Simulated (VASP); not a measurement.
A 63-atom supercell of GaAs (zinc blende) holds Ga vacancy in charge state +0. It is relaxed twice, with the total moment held at 1 and at 3 μB. Level of theory: PBE GGA, VASP's PBE PAW potentials (set 64) (plane waves; VASP 6.6.1). Run with PREC = Normal, LREAL = Auto, ISYM = 0, EDIFF = 1E-5, 400 eV cut-off, 1×1×1 Γ-centred mesh, Gaussian smearing of 0.050 eV, potentials Ga As.

The supercell is sampled at Γ alone, which is coarse: total energies, pressure and levels can be off, energies of defects by several tenths of an eV.

Task: Which spin state lies lower, and by how much?

Result: The state with 3 μB lies lower, by 0.06 eV in energies extrapolated to zero smearing. This gap is not settled: the 1 μB state has partly filled levels, whose smearing term (0.08 eV, against 0.002 eV at 3 μB) is larger than the gap, and the mesh is Γ alone.

The cell is a supercell with a defect, built from GaAs (zinc blende).
